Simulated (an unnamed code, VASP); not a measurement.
# MoSeO in two plane-wave programs

Aim: how closely do two programs agree when they are given the same cell, functional and k mesh? The cell is taken from a series of runs on this material, whose earlier steps may have relaxed, scaled, displaced or heated it; both programs get it as it stands.

Main program and level: unnamed code; plane waves, with VASP 6.6.1 beside it; LDA, r2SCAN and LDA, spin-orbit coupling.

## Step 1: The starting structure

The cell holds 3 atoms: 1 Mo, 1 O and 1 Se. Its edges and angles: a = 3.009 Å, b = 3.009 Å, c = 28.900 Å, α = 90.0°, β = 90.0°, γ = 120.0°. Vacuum lies along c.

Structure file:

```cif
data_structure
_symmetry_space_group_name_H-M 'P 1'
_symmetry_Int_Tables_number 1
_cell_length_a 3.0092
_cell_length_b 3.0092
_cell_length_c 28.9000
_cell_angle_alpha 90.000
_cell_angle_beta 90.000
_cell_angle_gamma 120.000
_cell_volume 226.64
loop_
_atom_site_label
_atom_site_type_symbol
_atom_site_fract_x
_atom_site_fract_y
_atom_site_fract_z
_atom_site_occupancy
Mo1 Mo 0.33333 0.66667 0.51151 1
O2 O 0.66667 0.33333 0.54925 1
Se3 Se 0.66667 0.33333 0.45075 1
```

## Step 2: unnamed code: single point, LDA

The unnamed code runs on its PAW soft_1 files.

With cell and atoms fixed, the geometry can't cause a difference; cores, projectors, grids and the points listed under the comparison can.

File input.yaml:

```yaml
crystal:
  lattice:
    - [3.0092173086, 0.0, 0.0]
    - [-1.5046086543, 2.6060586348, 0.0]
    - [0.0, 0.0, 28.9]
  atoms:
    - { symbol: Mo, position: [0.3333333333, 0.6666666667, 0.5115069025] }
    - { symbol: O, position: [0.6666666667, 0.3333333333, 0.5492521945] }
    - { symbol: Se, position: [0.6666666667, 0.3333333333, 0.4507478055] }
  periodic: [true, true, false]
kpoints:
  mp_grid: { grid: [9, 9, 1] }
  band_path:
    path:
      - [0, 0, 0]
      - [0.5, 0, 0]
      - [0.3333333333333, 0.3333333333333, 0]
      - [0, 0, 0]
    npoints: 10
hamiltonian:
  xc: lda
  pseudopotentials: { kind: paw, paw: { folder: soft_1 }, xc_functional: pbe }
scf:
  occupations: { method: fermi_dirac, width: 0.02 }
  n_extra_bands: 5
output:
  eigenvalues: true
  forces: true
  stress: true
  write_density: true
  write_potential: true
  elf: true
  volumetric_format: npy
```

Run with:

```
$ dft run input.yaml --threads 4 --pin off --max-ram 17510MiB --backend cpu --events-out ev --progress --plain --runs-dir out
```

Numbers of over 12 decimals in the logs are rounded to 6 here.

The program printed:

```text
scf.n_extra_bands = 5 over 18 filled bands (N_el = 36.0): the run solves 23 bands
Engine: dft, aarch64-unknown-linux-gnu
Pseudopotentials: kind: paw
Pseudopotential: Mo, paw, valence charge 14, recommended cutoff 420 eV (normal), soft_1/Mo.paw
Pseudopotential: O, paw, valence charge 6, recommended cutoff 420 eV (normal), soft_1/O.paw
Pseudopotential: Se, paw, valence charge 16, recommended cutoff 420 eV (normal), soft_1/Se.paw
Functional definition: SPW92
  exchange = slater_x
  correlation = pw_c
Crystal: 3 atoms, lattice volume = 226.639 Å³
Basis set: ecut = 420 eV, 4309 PW (Γ)
Bands: 23, of which v1, the nominal top of the filled ones, is band 18 counted from 1 (17 counted from 0)
Symmetry: 6 space group operations
Space group: P3m1 (ITA 156), of the structure as read, at distance tolerance 6.1e-5 Å
k-points: 12 of 81 (time reversal used)
Non-local potential: Mo, projectors of the file, l = 0: 3, l = 1: 2, l = 2: 2, l = 3: 1
Non-local potential: O, projectors of the file, l = 0: 2, l = 1: 2, l = 2: 1
Non-local potential: Se, projectors of the file, l = 0: 2, l = 1: 2, l = 2: 3, l = 3: 1
PAW form: soft (Blöchl's): semilocal exchange-correlation on the pseudo side does not see the compensation charge
PAW frozen core: Mo, regenerated for the run's functional, and the local potential with it (the file was generated under x = pbe(κ = 0.804, μ = 0.219515), c = pbe(β = 0.066725))
PAW frozen core: O, regenerated for the run's functional, and the local potential with it (the file was generated under x = pbe(κ = 0.804, μ = 0.219515), c = pbe(β = 0.066725))
PAW frozen core: Se, regenerated for the run's functional, and the local potential with it (the file was generated under x = pbe(κ = 0.804, μ = 0.219515), c = pbe(β = 0.066725))
PAW one-centre angular grid: Mo, 590 points (default); XC on 64 Gauss nodes
PAW one-centre angular grid: O, 110 points (default); XC on 64 Gauss nodes
PAW one-centre angular grid: Se, 590 points (default); XC on 64 Gauss nodes
Initial density: superposition of atomic densities (neutral atoms: chi_scale 0, normalization atom)
Initial wavefunctions: pseudopotential atomic-orbital guess
Functional: x = slater, c = lda
SCF iter   1: F=—  HF=-10785.306806 eV  |F-HF|=—  |Δ(HF+E_count)|=         —  Δρ=6.52e-2  dr2=1.19e1  ethr=3.10e-3  ⟨swp⟩=15.2  Hψ=2398  notcnv=0
preconditioner: auto → Resta (q_TF=auto, 2.008 Å⁻¹)  ε∞=1.8  [insulator: Δε(μ)=2.014 eV  Ē_g=11.584 eV  σ=0.020 eV  W_gap=1.00  n_scr=18 (ndim 8)  ℏωp=10.5 eV  f_vac=0.775  D(μ)=0.00/eV (n_scr^D=0)  ε∞_Penn≈1.8  vacuum switching on, ρ_ref=9.7e-3 e/Å³]
SCF iter   2: F=—  HF=-10784.379996 eV  |F-HF|=—  |Δ(HF+E_count)|=   9.27e-1  Δρ=7.67e-2  dr2=1.86e1  ethr=3.10e-3  ⟨swp⟩=5.3  Hψ=970  notcnv=0  defer=12
preconditioner: auto → LDOS  [insulator: Δε(μ)=0.385 eV  Ē_g=9.496 eV  σ=0.020 eV  W_gap=0.59  n_scr=18 (ndim 8)  ℏωp=10.5 eV  f_vac=0.780  D(μ)=3.69/eV (n_scr^D=14)  ε∞_Penn≈2.2  β→1.0]
SCF iter   3: F=—  HF=-10782.458329 eV  |F-HF|=—  |Δ(HF+E_count)|=    1.92e0  Δρ=1.09e-2  dr2=4.81e-1  ethr=3.10e-3  ⟨swp⟩=4.8  Hψ=841  notcnv=0  defer=3
SCF iter   4: F=—  HF=-10782.523680 eV  |F-HF|=—  |Δ(HF+E_count)|=   6.54e-2  Δρ=9.67e-3  dr2=1.70e0  ethr=1.34e-3  ⟨swp⟩=4.3  Hψ=618  notcnv=0  defer=12  recentre
SCF iter   5: F=—  HF=-10782.386567 eV  |F-HF|=—  |Δ(HF+E_count)|=   1.37e-1  Δρ=4.20e-3  dr2=9.69e-2  ethr=1.34e-3  ⟨swp⟩=4.0  Hψ=509  notcnv=0  defer=11
SCF iter   6: F=—  HF=-10782.376058 eV  |F-HF|=—  |Δ(HF+E_count)|=   1.05e-2  Δρ=1.33e-3  dr2=4.55e-3  ethr=2.69e-4  ⟨swp⟩=3.1  Hψ=503  notcnv=0  defer=10
SCF iter   7: F=—  HF=-10782.376017 eV  |F-HF|=—  |Δ(HF+E_count)|=   4.13e-5  Δρ=3.08e-4  dr2=9.90e-5  ethr=1.26e-5  ⟨swp⟩=3.2  Hψ=615  notcnv=0  defer=10
SCF iter   8: F=—  HF=-10782.376129 eV  |F-HF|=—  |Δ(HF+E_count)|=   1.12e-4  Δρ=1.29e-4  dr2=6.01e-5  ethr=2.75e-7  ⟨swp⟩=4.1  Hψ=647  notcnv=0  defer=10
SCF iter   9: F=—  HF=-10782.376129 eV  |F-HF|=—  |Δ(HF+E_count)|=   4.87e-8  Δρ=3.26e-5  dr2=3.02e-6  ethr=1.67e-7  ⟨swp⟩=3.0  Hψ=437  notcnv=0  defer=10
SCF iter  10: F=—  HF=-10782.376131 eV  |F-HF|=—  |Δ(HF+E_count)|=   1.46e-6  Δρ=1.15e-5  dr2=5.33e-7  ethr=8.40e-9  ⟨swp⟩=2.5  Hψ=461  notcnv=0  defer=10
SCF iter  11: F=-10782.376131 eV  HF=-10782.376131 eV  |F-HF|=1.80e-9  |Δ(HF+E_count)|=   1.96e-8  Δρ=1.47e-6  dr2=3.04e-9  ethr=2.78e-10  ⟨swp⟩=27.2  Hψ=3268  notcnv=0
SCF 1 converged in 11 iterations: F = -10782.376131 eV  dr2 = 3.04e-9
  greatest PAW one-centre occupation: 1.000 electrons in one spin orbital (limit 2), on the Se atom at site 2 (counted from 0), in its partial waves of l = 2
NSCF: frozen V_eff on 31 k-points
WARN: The output density's exchange-correlation potential varies sharply where the density is thin. Do not read a vacuum level from v_tot or v_xc, or from such a field of the output density. On a cell that repeats whose density bears no net charge and no dipole along the vacuum's axis use v_es (v_loc + v_h of the components); under efield.dipole_correction with no amplitude use v_es + v_field, which holds any externa [...]
SCF converged after 11 iterations
Free energy (F): -10782.376131 eV
Harris-Foulkes:  -10782.376131 eV  (|F-HF|=1.80e-9)
Internal energy: -10782.376131 eV  (E = F + TS)
E sigma→0 (E₀):  -10782.376131 eV
Fermi energy:    -5.070592 eV
--- Per-component energies (eV) ---
  E_band       = -1146.411724
  E_kinetic    = 703.131988
  E_local      = -90987.771633  (includes V_loc(G=0)·N_el)
  E_nonlocal   = -143.768400
  E_hartree    = 45041.720801
  E_xc         = -331.304646
  E_vxc        = -401.618910  (∫ρ·V_xc dr)
  E_paw        = -5296.105756  (= ΣΔE_a)
  E_vpaw       = -399.831448  (= ΣTr[D̂ρ^β])
  E_aug_tail   = 0.000449  (compensation charges beyond the density's cutoff)
  E_ewald      = 40228.933969
  E_core_change = 2.787097  (= ΣΔE_core)
  E_smearing   = -0.000000  (= −TS)
  E_closure    = 0.000000  (closes the sum)
  Σ components = -10782.376131   (vs F -10782.376131, Δ=0.00e0)
--- Forces (eV/Å), atoms counted from 1 ---
  atom   1  Mo    -0.00000000     0.00000000     0.00493958
  atom   2  O     -0.00000000     0.00000000    -0.00543695
  atom   3  Se    -0.00000000     0.00000000     0.00029546
  max |Σ_I F_I| component: 2.02e-4 eV/Å
--- 2D stress c σ (N/m, compression-positive) ---
        0.012216       0.000000       0.000000
        0.000000       0.012216       0.000000
        0.000000       0.000000       0.000000
  P = ½ c Tr σ = 0.0122 N/m
--- Band table (eV; the first three rows and the last of 12) ---
  k-point 0: bands = [... 14 lower, -9.4568, -7.2319, -7.2319, -5.5031, -3.3500, -3.3500, -2.3776, -2.3776, ... 1 higher]
  k-point 1: bands = [... 14 lower, -9.3199, -7.6850, -7.3914, -5.7140, -3.5009, -3.2540, -3.0739, -2.4089, ... 1 higher]
  k-point 2: bands = [... 14 lower, -9.5019, -8.5375, -7.5744, -6.4190, -4.1761, -3.4183, -2.9099, -2.0931, ... 1 higher]
  k-point 11: bands = [... 14 lower, -10.4622, -9.7116, -8.5991, -6.7445, -4.6242, -3.1801, -2.2434, -1.7553, ... 1 higher]
```

Elapsed: 5.1 s, on 4 threads of Arm Neoverse V1, shared host; peak memory 0.5 GiB.

## Step 3: VASP: single point, LDA

The same cell, functional (in two slightly different forms), mesh and smearing now go to VASP, with its own data sets.

Lines of VASP's logs that name or quote its potential files are left out.

File INCAR:

```
SYSTEM = MoSeO
PREC = Accurate
ENCUT = 520
EDIFF = 1E-06
NELM = 120
ISMEAR = -1
SIGMA = 0.02
LREAL = .FALSE.
ALGO = Normal
GGA = PW92
NBANDS = 19
LASPH = .TRUE.
LORBIT = 11
LWAVE = .FALSE.
LCHARG = .FALSE.
ISIF = 2
LDIPOL = .TRUE.
IDIPOL = 3
DIPOL = 0.5 0.5 0.504
LVHAR = .TRUE.
GGA_COMPAT = .FALSE.
EFERMI = MIDGAP
NELMDL = -8
KPAR = 2
```

File POSCAR:

```
MoSeO
1.0
    3.0092173086      0.0000000000      0.0000000000
   -1.5046086543      2.6060586348      0.0000000000
    0.0000000000      0.0000000000     28.9000000000
Mo O Se
1 1 1
Direct
    0.3333333333      0.6666666667      0.5115069025
    0.6666666666      0.3333333334      0.5492521945
    0.6666666666      0.3333333334      0.4507478055
```

File KPOINTS:

```
Automatic mesh
0
Gamma
9 9 1
0 0 0
```

PAW data sets: Mo_sv, O and Se (LDA family, release 64).

Run with:

```
$ mpirun -np 2 vasp_std
```

The program printed:

```text
[banner, memory and clock lines left out]
running    2 mpi-ranks, on    1 nodes
 distrk:  each k-point on    1 cores,    2 groups
 distr:  one band on    1 cores,    1 groups

 POSCAR found type information on POSCAR MoO Se
 POSCAR found :  3 types and       3 ions
|                                                                             |
|               ----> ADVICE to this user running VASP <----                  |
|                                                                             |
|     You enforced a specific xc type in the INCAR file but a different       |
|     [... a line on the potential file left out ...]
|     I HOPE YOU KNOW WHAT YOU ARE DOING!                                     |
|                                                                             |

 LDA part: xc-table for (Slater(with rela. corr.)+PW92), standard interpolation
 POSCAR, INCAR and KPOINTS ok, starting setup
 FFT: planning ... GRIDC
 FFT: planning ... GRID_SOFT
 FFT: planning ... GRID
 WAVECAR not read
 entering main loop
       N       E                     dE             d eps       ncg     rms          rms(c)
DAV:   1     0.182012091251E+03    0.18201E+03   -0.13133E+04   624   0.104E+03
DAV:   2    -0.137612540489E+02   -0.19577E+03   -0.19091E+03   634   0.249E+02
DAV:   3    -0.283455462319E+02   -0.14584E+02   -0.14490E+02   583   0.693E+01
DAV:   4    -0.285621888494E+02   -0.21664E+00   -0.21564E+00   612   0.870E+00
DAV:   5    -0.285641539550E+02   -0.19651E-02   -0.19647E-02   558   0.854E-01
DAV:   6    -0.285641864740E+02   -0.32519E-04   -0.32519E-04   571   0.109E-01
DAV:   7    -0.285641871924E+02   -0.71842E-06   -0.71851E-06   577   0.142E-02
DAV:   8    -0.285641872137E+02   -0.21317E-07   -0.21248E-07   523   0.231E-03    0.286E+01
DAV:   9    -0.260726648766E+02    0.24915E+01   -0.20384E+01   523   0.350E+01    0.727E+00
DAV:  10    -0.257643696480E+02    0.30830E+00   -0.77668E+00   533   0.199E+01    0.880E+00
DAV:  11    -0.255213538255E+02    0.24302E+00   -0.16581E+00   538   0.973E+00    0.136E+00
DAV:  12    -0.255008899282E+02    0.20464E-01   -0.20106E-01   592   0.300E+00    0.320E-01
DAV:  13    -0.255000117994E+02    0.87813E-03   -0.17548E-02   528   0.886E-01    0.192E-01
DAV:  14    -0.254997830301E+02    0.22877E-03   -0.22222E-03   516   0.337E-01    0.101E-01
[...]
DAV:  19    -0.255005383783E+02   -0.86188E-04   -0.10143E-05   509   0.160E-02    0.236E-03
DAV:  20    -0.255005843546E+02   -0.45976E-04   -0.28070E-06   491   0.882E-03    0.206E-03
DAV:  21    -0.255006084823E+02   -0.24128E-04   -0.93172E-07   472   0.468E-03    0.890E-04
DAV:  22    -0.255006204343E+02   -0.11952E-04   -0.85681E-07   464   0.256E-03    0.675E-04
DAV:  23    -0.255006300664E+02   -0.96321E-05   -0.39269E-07   382   0.157E-03    0.546E-04
DAV:  24    -0.255006335063E+02   -0.34399E-05   -0.88448E-08   378   0.938E-04    0.266E-04
DAV:  25    -0.255006359167E+02   -0.24104E-05   -0.75002E-08   389   0.714E-04    0.171E-04
DAV:  26    -0.255006365384E+02   -0.62168E-06   -0.75303E-09   319   0.301E-04
   1 F= -.25500637E+02 E0= -.25500637E+02  d E =-.956854E-11
```

Parts of OUTCAR (step 3):

```text
ion  position               nearest neighbor table
   1  0.333  0.667  0.512-   2 2.05   2 2.05   2 2.05   3 2.47   3 2.47   3 2.47
   2  0.667  0.333  0.549-   1 2.05   1 2.05   1 2.05
   3  0.667  0.333  0.451-   1 2.47   1 2.47   1 2.47

  LATTYP: Found a hexagonal cell.
 ALAT       =     3.0092173086
 C/A-ratio  =     9.6038261901

 Subroutine GETGRP returns: Found  6 space group operations
 (whereof  6 operations were pure point group operations)

The static configuration has the point symmetry C_3v.

 Found     12 irreducible k-points:

   k-points           NKPTS =     12   k-points in BZ     NKDIM =     12   number of bands    NBANDS=     19

   dimension x,y,z NGX =    24 NGY =   24 NGZ =  216
   dimension x,y,z NGXF=    48 NGYF=   48 NGZF=  432

   ENCUT  =  520.0 eV  38.22 Ry    6.18 a.u.   5.60  5.60 53.73*2*pi/ulx,y,z

   NELECT =      26.0000    total number of electrons

 k-points in reciprocal lattice and weights: Automatic mesh
   0.00000000  0.00000000  0.00000000       0.012
   0.11111111  0.00000000  0.00000000       0.074
   0.22222222  0.00000000  0.00000000       0.074
   0.33333333  0.00000000  0.00000000       0.074
   0.44444444  0.00000000  0.00000000       0.074
   0.11111111  0.11111111  0.00000000       0.074
   0.22222222  0.11111111  0.00000000       0.148
   0.33333333  0.11111111  0.00000000       0.148
   0.44444444  0.11111111  0.00000000       0.074
   0.22222222  0.22222222  0.00000000       0.074
   0.33333333  0.22222222  0.00000000       0.148
   0.33333333  0.33333333  0.00000000       0.025

 dipolmoment           0.000000      0.000000      0.101187 electrons x Angstroem

 average (electrostatic) potential at core
       1 -85.5653       2 -79.9947       3 -68.1583

 E-fermi :  -2.5328

 k-point     1 :       0.0000    0.0000    0.0000
  band No.  band energies     occupation
    ...
      9      -8.3413      2.00000
     10      -6.9152      2.00000
     11      -4.7053      2.00000
     12      -4.7053      2.00000
     13      -2.9726      2.00000
     14      -0.8184      0.00000
     15      -0.8184      0.00000
     16       0.1698      0.00000
     17       0.1698      0.00000
     18       0.6600      0.00000
    ...

 k-point     2 :       0.1111    0.0000    0.0000
  band No.  band energies     occupation
    ...
      9      -8.2393      2.00000
     10      -6.7786      2.00000
     11      -5.1555      2.00000
     12      -4.8649      2.00000
     13      -3.1806      2.00000
     14      -0.9653      0.00000
     15      -0.7198      0.00000
     16      -0.5321      0.00000
     17       0.1357      0.00000
     18       0.9980      0.00000
    ...

 k-point     3 :       0.2222    0.0000    0.0000
  band No.  band energies     occupation
    ...
      9      -8.0671      2.00000
     10      -6.9644      2.00000
     11      -5.9944      2.00000
     12      -5.0468      2.00000
     13      -3.8843      2.00000
     14      -1.6352      0.00000
     15      -0.8809      0.00000
     16      -0.3781      0.00000
     17       0.4480      0.00000
     18       1.7582      0.00000
    ...

  Total        0.2318774      0.2318774      0.1810415     -0.0000000     -0.0000000      0.0000000
  in kB        1.6392053      1.6392053      1.2798326     -0.0000000     -0.0000000      0.0000000
  external PRESSURE =       1.5194144 kB  Pullay stress =       0.0000000 kB

  energy-cutoff  :      520.00
  volume of cell :      226.64
      direct lattice vectors                 reciprocal lattice vectors
     3.009217309  0.000000000  0.000000000     0.332312325  0.191860610  0.000000000
    -1.504608654  2.606058635  0.000000000     0.000000000  0.383721220  0.000000000
     0.000000000  0.000000000 28.900000000     0.000000000  0.000000000  0.034602076

 POSITION                                       TOTAL-FORCE (eV/Angst)
 -----------------------------------------------------------------------------------
     -0.00000      1.73737     14.78255         0.000000     -0.000000      0.032862
      1.50461      0.86869     15.87339        -0.000000      0.000000      0.053642
      1.50461      0.86869     13.02661         0.000000     -0.000000     -0.086504
 -----------------------------------------------------------------------------------
    total drift:                                0.000001     -0.000000      0.000288

  FREE ENERGIE OF THE ION-ELECTRON SYSTEM (eV)
  ---------------------------------------------------
  free  energy   TOTEN  =       -25.5006365384 eV

  energy  without entropy=      -25.5006365384  energy(sigma->0) =      -25.50063654

 vacuum level on the upper side and lower side of the slab         3.725         1.390

 total charge
# of ion       s       p       d       tot
------------------------------------------
    1        2.294   6.243   3.947  12.483
    2        1.566   3.392   0.000   4.957
    3        1.491   2.375   0.086   3.952
--------------------------------------------------
tot          5.351  12.010   4.032  21.393

[... 3 further parts left out ...]
```

## Step 4: Differences

Known differences besides the potentials themselves: the unnamed code cuts the interaction across the vacuum, VASP repeats the sheet with a dipole correction (LDIPOL); the data sets hold 36 valence electrons in the unnamed code (on its PAW soft_1 files) and 26 in VASP; the cutoff is 420 eV in the unnamed code and 520 eV in VASP; VASP's log shows a relativistic correction to its local exchange, the unnamed code's none. Total energies have different zeros and are not compared.

Both answers:

```
              quantity  unnamed  VASP  difference
gap on the k mesh (eV)   0.879  0.880      -0.001
```

Forces (eV/Å; atoms numbered as in POSCAR):

```
atom       unnamed x, y, z          VASP x, y, z
 Mo1   0.000, 0.000, 0.005   0.000, 0.000, 0.033
  O2  0.000, 0.000, -0.005   0.000, 0.000, 0.054
 Se3   0.000, 0.000, 0.000  0.000, 0.000, -0.087
```

The forces differ by 36 meV/Å r.m.s., where the r.m.s. force is 0.002 eV/Å in the unnamed code and 0.036 eV/Å in VASP: the atoms lie near their places of rest in the unnamed code, so a percentage would say little (all taken over all components). A gap on the mesh is an upper bound, since the band edges may lie between its points. Where the cell holds vacuum, a pressure given here is an average over it and none of the material.

## Step 5: Further runs

Further runs change the set-up of one program: the unnamed code's method, potentials or start, or VASP's data sets, cutoff or form of LDA. The table gives the unnamed code less VASP for each quantity, since a change that brings one quantity closer may part another.

```
                                                              run  r.m.s. force difference (meV/Å)  gap on the k mesh (eV)
                                                         as above                               36                 -7.5e-4
VASP with the data sets Mo, O and Se_sv_GW and a cutoff of 620 eV                              123                   0.073
```

(Part 1 of 2 ends here.)

[Lines on the potential files, build, host, timing and source positions are cut from VASP's logs without a mark.]

[Logs are printed without paths, hosts, clocks, repeated set-up lines and the standing remarks that a program may print on its own settings, such as how far it seeks lower states.]

[Hosts, paths, dates, database ids (printed as entryN), source tags and the programs' standing remarks are cut or masked in the printed files.]

[VASP runs that did not converge can be left out without a line of their own.]
